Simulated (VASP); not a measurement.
VASP ran on this input.

### INCAR
```
SYSTEM = Zn
PREC = Accurate
ENCUT = 400
EDIFF = 1E-6
NELM = 100
ALGO = Normal
LREAL = .FALSE.
LASPH = .TRUE.
ISMEAR = 1
SIGMA = 0.1
GGA = PE
LMAXMIX = 4
LWAVE = .FALSE.
LCHARG = .FALSE.
ISIF = 2
IBRION = 2
NSW = 0
EDIFFG = -0.01
```

POSCAR:
```
Zn
1
    1.3300000000    -2.3036280000     0.0000000000
    1.3300000000     2.3036280000     0.0000000000
    0.0000000000     0.0000000000     4.9500000000
Zn
2
Direct
  0.3675933353   0.7226322286   0.2500000000
  0.6666670000   0.3333330000   0.7500000000
```

**KPOINTS**
```
Automatic mesh
0
Gamma
12 12 6
0 0 0
```

POTCAR, in this order: Zn (PBE.64 set). Program: vasp_std.

Output of the run:

**standard output**
```
 POSCAR found type information on POSCAR Zn
 POSCAR found :  1 types and       2 ions
 Reading from existing POTCAR
 Reading from existing POTCAR
 LDA part: xc-table for (Slater+PW92), standard interpolation
 POSCAR, INCAR and KPOINTS ok, starting setup
 WAVECAR not read
 entering main loop
       N       E                     dE             d eps       ncg     rms          rms(c)
DAV:   1     0.868181874715E+02    0.86818E+02   -0.11108E+04  9648   0.202E+03
DAV:   2    -0.361754746982E-01   -0.86854E+02   -0.85618E+02  9760   0.278E+02
DAV:   3    -0.239862945063E+01   -0.23625E+01   -0.23585E+01 11840   0.570E+01
DAV:   4    -0.240478059501E+01   -0.61511E-02   -0.61509E-02 11144   0.295E+00
DAV:   5    -0.240478991107E+01   -0.93161E-05   -0.93160E-05 11480   0.939E-02    0.403E+00
DAV:   6    -0.220770023177E+01    0.19709E+00   -0.97722E-01  9720   0.219E+01    0.302E+00
DAV:   7    -0.219844075125E+01    0.92595E-02   -0.29701E-02 12000   0.321E+00    0.156E+00
DAV:   8    -0.219386968167E+01    0.45711E-02   -0.17804E-03 12744   0.701E-01    0.472E-02
DAV:   9    -0.219387393093E+01   -0.42493E-05   -0.27103E-04 13016   0.249E-01    0.335E-02
DAV:  10    -0.219387638384E+01   -0.24529E-05   -0.26991E-05 10360   0.738E-02    0.269E-03
DAV:  11    -0.219387617698E+01    0.20686E-06   -0.13696E-07  6568   0.428E-03
   1 F= -.21938762E+01 E0= -.21941416E+01  d E =0.796244E-03
```

**OUTCAR**
```
------------------------ aborting loop because EDIFF is reached ----------------------------------------
  FORCE on cell =-STRESS in cart. coord.  units (eV):
  Direction    XX          YY          ZZ          XY          YZ          ZX
  --------------------------------------------------------------------------------------
  Total       -0.4354260     -0.3968555      0.8165175     -0.0561581      0.0000000      0.0000000
  in kB      -22.9998892    -20.9625376     43.1297435     -2.9663599      0.0000000      0.0000000
  external PRESSURE =      -0.2775611 kB  Pullay stress =       0.0000000 kB
  volume of cell :       30.33
      direct lattice vectors                 reciprocal lattice vectors
     1.330000000 -2.303628000  0.000000000     0.375939850 -0.217048933  0.000000000
     1.330000000  2.303628000  0.000000000     0.375939850  0.217048933  0.000000000
     0.000000000  0.000000000  4.950000000     0.000000000  0.000000000  0.202020202
 POSITION                                       TOTAL-FORCE (eV/Angst)
 -----------------------------------------------------------------------------------
      1.45000      0.81788      1.23750        -0.066477     -0.032238      0.000000
      1.33000     -0.76788      3.71250         0.066477      0.032238     -0.000000
 -----------------------------------------------------------------------------------
    total drift:                                0.000079     -0.000116      0.000001
  FREE ENERGIE OF THE ION-ELECTRON SYSTEM (eV)
  ---------------------------------------------------
  free  energy   TOTEN  =        -2.1938761770 eV

  energy  without entropy=       -2.1946724212  energy(sigma->0) =       -2.19414159
```
(Selected blocks of OUTCAR.)

Task: Read input and log: which fault does this run have?
A) molecular dynamics (IBRION = 0) was asked for without POTIM
B) NSW = 0, so the ions never move
C) SIGMA is far too large
D) MAGMOM holds more values than there are atoms

Result: B, NSW = 0, so the ions never move. The run ends without an error. Against the sound run, the energy per atom (σ→0) rises by 0.002 eV/atom; the pressure goes up by 0.15 GPa; the largest force rises by 0.070 eV/Å.

To mend it, set NSW = 40.

The mended run (PBE GGA, plane waves, VASP's PBE PAW potentials (set 64)) converges, and its OSZICAR ends with
```
   6 F= -.21984790E+01 E0= -.21986515E+01  d E =-.460287E-02
```

The compound is Zn in the hcp structure. The cell was not relaxed at this level, atoms are displaced from their ideal sites.
